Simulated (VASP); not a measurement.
# CoSi (relaxed from the zinc blende structure, space group F-43m): computed properties

Level of theory: PBEsol GGA, VASP's PBE PAW potentials (set 64) (plane waves; VASP).

| Quantity | Result |
|---|---|
| space group | F-43m (216) |
| cell | a = 5.0241 Å, b = 5.0241 Å, c = 5.0241 Å, α = 90.00°, β = 90.00°, γ = 90.00° |
| volume per atom | 15.85 Å³/atom |
| band gap (over mesh and band path) | none (metal, semimetal or under 0.01 eV) |
| density | 4.56 g/cm³ |

```
CoSi
1.0
    0.00000     2.51207     2.51207
    2.51207     0.00000     2.51207
    2.51207     2.51207     0.00000
Co Si
1 1
Direct
  0.00000   0.00000   0.00000
  0.25000   0.25000   0.25000
```

The structure was generated: CoSi was put into the zinc blende type (F-43m), which need not be its known phase. It was relaxed first, which changed the volume by -23 %. Symmetry was kept, so distortions that lower it aren't found. No magnetic moments were set, so a magnetic state with another volume and other bands isn't ruled out.
